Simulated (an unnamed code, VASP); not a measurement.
# Cross-check of ZrSe2 between VASP and the unnamed code, part 3 of 3

One calculation is typed for both programs; each brings its own data sets. How far apart do they land? The cell is taken from a series of runs on this material, whose earlier steps may have relaxed, scaled, displaced or heated it; both programs get it as it stands.

VASP 6.6.1 and the unnamed code.

So far: The structure; the unnamed code: zone-centre phonons, LDA, pair 1; VASP: zone-centre phonons, LDA, pair 1; Comparison.

### Step 5. The unnamed code: zone-centre phonons, LDA, pair 2

Level of this step: the unnamed code beside VASP: Kohn-Sham DFT, plane waves, LDA (unnamed code).

Second derivatives magnify differences that forces hide, and they need a tight electronic threshold.

The cell is taken from a series of runs on this material, whose earlier steps may have relaxed, scaled, displaced or heated it; both programs get it as it stands.

Input file input.yaml:

```yaml
crystal:
  lattice:
    - [3.6130792839, 0.0, 0.0]
    - [-1.806539642, 3.2854693678, 0.0]
    - [0.0, 0.0, 30.46]
  atoms:
    - { symbol: Zr, position: [0.3359813898, 0.6719627797, 0.3282994091] }
    - { symbol: Se, position: [0.6653426384, 0.3306852768, 0.3823883541] }
    - { symbol: Se, position: [0.6653426384, 0.3306852768, 0.2742104641] }
  periodic: [true, true, false]
kpoints:
  mp_grid: { grid: [9, 9, 1] }
hamiltonian:
  xc: lda
  pseudopotentials: { kind: paw, paw: { folder: soft_1 }, xc_functional: pbe }
scf:
  occupations: { method: fixed }
output:
  eigenvalues: true
phonons:
  method: dfpt
```

Command:

```bash
$ dft run input.yaml --threads 4 --pin off --max-ram 16384MiB --backend cpu --events-out ev --progress --plain --runs-dir out
```

Numbers of over 12 decimals in the logs are rounded to 6 here.

The log of the run:

```text
[...]
Crystal: 3 atoms, lattice volume = 361.580 Å³
Basis set: ecut = 420 eV, 7049 PW (Γ), exchange–correlation on 54×54×432 points (8 copies of the dense FFT grid, shifted against one another)
Bands: 27, of which v1, the nominal top of the filled ones, is band 22 counted from 1 (21 counted from 0)
Symmetry: 4 space group operations
[...]
k-point 2: bands = [... 18 lower, -8.3170, -7.3566, -7.3442, -6.6627, -5.4314, -3.0578, -2.9338, -2.9288, ... 1 higher]
  k-point 24: bands = [... 18 lower, -9.0920, -8.2499, -7.8702, -6.6718, -5.7368, -3.0980, -2.6785, -2.6417, ... 1 higher]
[...]
ASR residual: 1.937e-4 → 0.000e0 eV/Å²; symmetrization residual: 1.372e-5 eV/Å²
[...]
ASR residual per site (eV/Å²): 1.94e-4 3.65e-5 4.56e-5
  Γ frequencies (cm⁻¹): 0.00 0.00 0.00 28.28 51.02 184.36 193.10 215.08 242.80
[...]
[key lines of the parts left out:]
SCF converged after 10 iterations
Free energy (F): -14847.396168 eV
Fermi energy:    -6.469727 eV
```

Elapsed: 81 s, on 4 threads of Arm Neoverse V1, shared host; peak memory 1.3 GiB.

### Step 6. VASP: zone-centre phonons, LDA, pair 2

The same cell, functional (in two slightly different forms) and mesh now go to VASP, with its own data sets.

Input file INCAR:

```
SYSTEM = ZrSe2
PREC = Accurate
ENCUT = 500
EDIFF = 1E-08
NELM = 120
ISMEAR = 0
SIGMA = 0.01
LREAL = .FALSE.
ALGO = Normal
GGA = PW92
NBANDS = 18
LASPH = .TRUE.
LORBIT = 11
LWAVE = .FALSE.
LCHARG = .FALSE.
ISIF = 2
IBRION = 8
GGA_COMPAT = .FALSE.
EFERMI = MIDGAP
NELMDL = -8
KPAR = 2
```

Input file POSCAR:

```
ZrSe2
1.0
    3.6130792839      0.0000000000      0.0000000000
   -1.8065396420      3.2854693678      0.0000000000
    0.0000000000      0.0000000000     30.4600000000
Zr Se
1 2
Direct
    0.3359813898      0.6719627797      0.3282994091
    0.6653426383      0.3306852768      0.3823883541
    0.6653426383      0.3306852768      0.2742104641
```

Input file KPOINTS:

```
Automatic mesh
0
Gamma
9 9 1
0 0 0
```

PAW data sets: Zr_sv and Se (LDA family, release 64).

Command:

```bash
$ mpirun -np 2 vasp_std
```

The log of the run:

```text
[banner, memory and clock lines left out]
running    2 mpi-ranks, on    1 nodes
[...]
[... a notice as in an earlier step ...]

 LDA part: xc-table for (Slater(with rela. corr.)+PW92), standard interpolation
 POSCAR, INCAR and KPOINTS ok, starting setup
[...]
entering main loop
       N       E                     dE             d eps       ncg     rms          rms(c)
DAV:   1     0.169675230794E+03    0.16968E+03   -0.95663E+03  1132   0.926E+02
DAV:   2    -0.158947448974E+01   -0.17126E+03   -0.16749E+03  1214   0.213E+02
DAV:   3    -0.219977547377E+02   -0.20408E+02   -0.20354E+02  1700   0.678E+01
DAV:   4    -0.226482054747E+02   -0.65045E+00   -0.64930E+00  1278   0.107E+01
[...]
DAV:  27    -0.209806902134E+02   -0.11311E-06    0.58804E-10   860   0.737E-05    0.312E-05
DAV:  28    -0.209806902350E+02   -0.21584E-07    0.10885E-09   656   0.348E-05    0.469E-06
DAV:  29    -0.209806902408E+02   -0.57353E-08    0.11452E-09   546   0.182E-05
   1 F= -.20980690E+02 E0= -.20980690E+02  d E =0.000000E+00
[...]
RMM:  16    -0.803247529198E-01   -0.14528E-07    0.24959E-08  2233   0.226E-05    0.422E-06
RMM:  17    -0.803247389080E-01    0.14012E-07    0.60897E-08  2169   0.157E-05    0.234E-06
RMM:  18    -0.803247421035E-01   -0.31954E-08    0.28563E-09  2268   0.881E-06    0.748E-07
 first order change of Fermi-energy   0.55698E+00
 force on displaced ion       2 direction 2 :   0.000  -2.433   0.325
 Linear response progress:
  Degree of freedom:   6/  6
       N       E                     dE             d eps       ncg     rms          rms(c)
RMM:   1    -0.125841220772E+00   -0.12584E+00   -0.88333E-03  2285   0.130E+00
RMM:   2    -0.118773988093E+00    0.70672E-02   -0.76043E-03  1746   0.382E-01    0.167E-01
RMM:   3    -0.118645599269E+00    0.12839E-03   -0.83668E-04  1713   0.139E-01    0.114E-01
RMM:   4    -0.118668266920E+00   -0.22668E-04   -0.31290E-04  1914   0.704E-02    0.498E-02
[...]
RMM:  17    -0.118687291005E+00   -0.34259E-07    0.88995E-09  2111   0.424E-05    0.500E-06
RMM:  18    -0.118687305217E+00   -0.14212E-07    0.39408E-08  2095   0.247E-05    0.246E-06
RMM:  19    -0.118687313739E+00   -0.85220E-08    0.17201E-08  1967   0.179E-05    0.166E-06
 first order change of Fermi-energy  -0.27831E+00
 force on displaced ion       2 direction 3 :  -0.000   0.375  -9.802
 Linear response finished
```

Parts of OUTCAR (step 6):

```text
  Total       -0.8288353     -2.5976538      0.0889501      0.0000000      0.0000000      0.0000000
  in kB       -3.6726032    -11.5103104      0.3941415      0.0000000      0.0000000      0.0000000
  external PRESSURE =      -4.9295907 kB  Pullay stress =       0.0000000 kB

 POSITION                                       TOTAL-FORCE (eV/Angst)
 -----------------------------------------------------------------------------------
     -0.00000      2.20771     10.00000        -0.000000      0.004769      0.000000
      1.80654      1.08646     11.64755         0.000000     -0.002385      0.029664
      1.80654      1.08646      8.35245         0.000000     -0.002385     -0.029664
 -----------------------------------------------------------------------------------
    total drift:                                0.000000     -0.000116     -0.000007

[... 1 part as in an earlier step ...]

[... 1 further part left out ...]
```

### Step 7. Side by side

What differs besides the data sets and the points named for the pairs above, as far as they apply: the data sets hold 44 valence electrons in the unnamed code (on its PAW soft_1 files) and 24 in VASP. Total energies have different zeros and are not compared.

The two programs side by side:

| quantity | unnamed code | VASP | difference |
| --- | --- | --- | --- |
| optical mode 1 (cm⁻¹) | 28.3 | 28.6 | -0.4 |
| optical mode 2 (cm⁻¹) | 51.0 | 51.9 | -1.66 % |
| optical mode 3 (cm⁻¹) | 184.4 | 185.4 | -0.57 % |
| optical mode 4 (cm⁻¹) | 193.1 | 194.2 | -0.56 % |
| optical mode 5 (cm⁻¹) | 215.1 | 215.7 | -0.28 % |
| optical mode 6 (cm⁻¹) | 242.8 | 242.5 | +0.14 % |

Modes are paired by rising frequency, not by their patterns, so a pair may set unlike modes beside each other; they are those without the splitting of longitudinal modes. Where the cell holds vacuum, a pressure given here is an average over it and none of the material.

### Step 8. VASP: zone-centre phonons, LDA, pair 3

Second derivatives magnify differences that forces hide, and they need a tight electronic threshold.

INCAR is that of step 6.

Input file POSCAR:

```
ZrSe2
1.0
    3.7214716624      0.0000000000      0.0000000000
   -1.8607358312      3.2228889991      0.0000000000
    0.0000000000      0.0000000000     30.4600000000
Zr Se
1 2
Direct
    0.3333333333      0.6666666667      0.3282994091
    0.6666666666      0.3333333334      0.3822411725
    0.6666666666      0.3333333334      0.2743576457
```

KPOINTS is that of step 6.

Command:

```bash
$ mpirun -np 2 vasp_std
```

The log of the run:

```text
[... set-up lines as in an earlier step ...]
 entering main loop
       N       E                     dE             d eps       ncg     rms          rms(c)
DAV:   1     0.170662265254E+03    0.17066E+03   -0.94926E+03   552   0.922E+02
DAV:   2    -0.193180624812E+01   -0.17259E+03   -0.16896E+03   624   0.213E+02
DAV:   3    -0.218961382289E+02   -0.19964E+02   -0.19915E+02   768   0.686E+01
DAV:   4    -0.226767164242E+02   -0.78058E+00   -0.77906E+00   632   0.113E+01
[...]
DAV:  27    -0.209816413623E+02   -0.57526E-07    0.10209E-09   360   0.494E-05    0.114E-05
DAV:  28    -0.209816413801E+02   -0.17848E-07    0.11158E-09   306   0.295E-05    0.221E-05
DAV:  29    -0.209816413835E+02   -0.33715E-08    0.11845E-09   270   0.174E-05
   1 F= -.20981641E+02 E0= -.20981641E+02  d E =0.000000E+00
 Linear response reoptimize wavefunctions to high precision
DAV:   1    -0.209816413851E+02   -0.16357E-08    0.11787E-09   374   0.836E-06
DAV:   2    -0.209816413851E+02   -0.20009E-10    0.12006E-09   258   0.266E-06
[...]
RMM:  14    -0.799111947336E-01   -0.19393E-07   -0.11536E-07  3726   0.572E-05    0.524E-06
RMM:  15    -0.799111981309E-01   -0.33973E-08    0.20178E-07  3847   0.313E-05    0.436E-06
RMM:  16    -0.799111941093E-01    0.40216E-08   -0.35694E-08  3685   0.173E-05    0.243E-06
 first order change of Fermi-energy   0.40933E-04
 force on displaced ion       2 direction 1 :  -2.143   0.004   0.005
 Linear response progress:
  Degree of freedom:   4/  4
       N       E                     dE             d eps       ncg     rms          rms(c)
RMM:   1    -0.125028599617E+00   -0.12503E+00   -0.58111E-03  1068   0.129E+00
RMM:   2    -0.118281643190E+00    0.67470E-02   -0.74762E-03   819   0.379E-01    0.164E-01
RMM:   3    -0.118153893903E+00    0.12775E-03   -0.86031E-04   806   0.137E-01    0.112E-01
RMM:   4    -0.118166079809E+00   -0.12186E-04   -0.29476E-04   900   0.698E-02    0.497E-02
[...]
RMM:  17    -0.118186220466E+00   -0.38356E-07    0.16738E-10   955   0.438E-05    0.480E-06
RMM:  18    -0.118186230218E+00   -0.97517E-08   -0.10277E-07   935   0.271E-05    0.228E-06
RMM:  19    -0.118186238669E+00   -0.84511E-08    0.85801E-09   929   0.165E-05    0.157E-06
 first order change of Fermi-energy  -0.28684E+00
 force on displaced ion       2 direction 3 :  -0.000  -0.000  -9.692
 Linear response finished
```

Hardware: 2 MPI ranks of AMD EPYC 7R43 (Zen 3), shared host.

OUTCAR, selected parts (step 8):

```text
  Total       -2.0999048     -2.0999048      0.0865902      0.0000000     -0.0000000      0.0000000
  in kB       -9.2091644     -9.2091644      0.3797425      0.0000000     -0.0000000      0.0000000
  external PRESSURE =      -6.0128621 kB  Pullay stress =       0.0000000 kB

 POSITION                                       TOTAL-FORCE (eV/Angst)
 -----------------------------------------------------------------------------------
     -0.00000      2.14859     10.00000        -0.000000      0.000000     -0.000000
      1.86074      1.07430     11.64307         0.000000     -0.000000      0.029085
      1.86074      1.07430      8.35693         0.000000     -0.000000     -0.029085
 -----------------------------------------------------------------------------------
    total drift:                                0.000000     -0.000000     -0.000014

[... 2 further parts left out ...]
```

### Step 9. The unnamed code: zone-centre phonons, LDA, pair 3

The same cell, functional (in two slightly different forms) and mesh now go to the unnamed code, which takes its cutoff from its data sets.

The cell is taken from a series of runs on this material, whose earlier steps may have relaxed, scaled, displaced or heated it; both programs get it as it stands.

input.yaml, the sections that differ from step 5:

```yaml
crystal:
  lattice:
    - [3.7214716624, 0.0, 0.0]
    - [-1.8607358312, 3.2228889991, 0.0]
    - [0.0, 0.0, 30.46]
  atoms:
    - { symbol: Zr, position: [0.3333333333, 0.6666666667, 0.3282994091] }
    - { symbol: Se, position: [0.6666666667, 0.3333333333, 0.3822411725] }
    - { symbol: Se, position: [0.6666666667, 0.3333333333, 0.2743576457] }
  periodic: [true, true, false]
# kpoints, hamiltonian, scf, output, phonons: as in step 5
```

Command:

```bash
$ dft run input.yaml --threads 4 --pin off --max-ram 16384MiB --backend cpu --events-out ev --progress --plain --runs-dir out
```

The log of the run:

```text
[...]
Crystal: 3 atoms, lattice volume = 365.334 Å³
Basis set: ecut = 420 eV, 7169 PW (Γ), exchange–correlation on 50×50×432 points (8 copies of the dense FFT grid, shifted against one another)
Bands: 27, of which v1, the nominal top of the filled ones, is band 22 counted from 1 (21 counted from 0)
Symmetry: 12 space group operations
[...]
k-point 2: bands = [... 18 lower, -8.2470, -7.6134, -7.5841, -6.6175, -5.3388, -3.1409, -3.0334, -3.0078, ... 1 higher]
  k-point 24: bands = [... 18 lower, -9.1245, -8.1785, -7.9486, -6.7180, -5.6883, -3.1161, -2.9808, -2.5502, ... 1 higher]
[...]
ASR residual: 2.433e-4 → 0.000e0 eV/Å²; symmetrization residual: 2.146e-5 eV/Å²
[...]
ASR residual per site (eV/Å²): 2.43e-4 6.28e-5 5.33e-5
  Γ frequencies (cm⁻¹): 0.00 0.00 0.00 37.09 37.09 190.29 190.29 213.54 239.50
[...]
[key lines of the parts left out:]
SCF converged after 11 iterations
Free energy (F): -14847.396638 eV
Fermi energy:    -6.484040 eV
```

It took 59 s on 4 threads of Arm Neoverse V1, shared host; peak memory 1.3 GiB.

### Step 10. Differences

What differs besides the data sets and the points named for the pairs above, as far as they apply: the data sets hold 44 valence electrons in the unnamed code (on its PAW soft_1 files) and 24 in VASP. Total energies have different zeros and are not compared.

The two programs side by side:

```csv
quantity,unnamed code,VASP,difference
optical mode 1 to 2 (cm⁻¹),37.1,37.1,0.0
optical mode 3 to 4 (cm⁻¹),190.3,191.4,-0.58 %
optical mode 5 (cm⁻¹),213.5,214.1,-0.26 %
optical mode 6 (cm⁻¹),239.5,239.1,+0.18 %
```

Modes are paired by rising frequency, not by their patterns, so a pair may set unlike modes beside each other; they are those without the splitting of longitudinal modes. Where the cell holds vacuum, a pressure given here is an average over it and none of the material.

### Step 11. What came out

```
r.m.s. difference of the optical zone-centre modes, each program's sorted by frequency (zone-centre phonons, LDA, pair 1) : 0.52 cm⁻¹
difference in optical mode 2 (zone-centre phonons, LDA, pair 1)                                                           : -0.9 %
r.m.s. difference of the optical zone-centre modes, each program's sorted by frequency (zone-centre phonons, LDA, pair 2) : 0.78 cm⁻¹
difference in optical mode 2 (zone-centre phonons, LDA, pair 2)                                                           : -1.7 %
r.m.s. difference of the optical zone-centre modes, each program's sorted by frequency (zone-centre phonons, LDA, pair 3) : 0.70 cm⁻¹
difference in optical mode 3 to 4 (zone-centre phonons, LDA, pair 3)                                                      : -0.6 %
```

What this shows: The r.m.s. difference of the optical zone-centre modes, each program's sorted by frequency is 0.52 cm⁻¹ (zone-centre phonons, LDA, pair 1). The data sets hold unlike numbers of valence electrons (44 in the unnamed code and 24 in VASP), so part of the differences may come from the potentials. Among the rows given in per cent, the largest difference of the zone-centre phonons, LDA, pair 1 pair is in optical mode 2, -0.9 %. Among the rows given in per cent, the largest difference of the zone-centre phonons, LDA, pair 2 pair is in optical mode 2, -1.7 %. Among the rows given in per cent, the largest difference of the zone-centre phonons, LDA, pair 3 pair is in optical mode 3 to 4, -0.6 %. How closely two codes agree says nothing of how well the functional describes the real material.

[Lines on the potential files, build, host, timing and source positions are cut from VASP's logs without a mark.]

[Logs are printed without paths, hosts, clocks, repeated set-up lines and the standing remarks that a program may print on its own settings, such as how far it seeks lower states.]

[Hosts, paths, dates, database ids (printed as entryN), source tags and the programs' standing remarks are cut or masked in the printed files.]

[VASP runs that did not converge can be left out without a line of their own.]
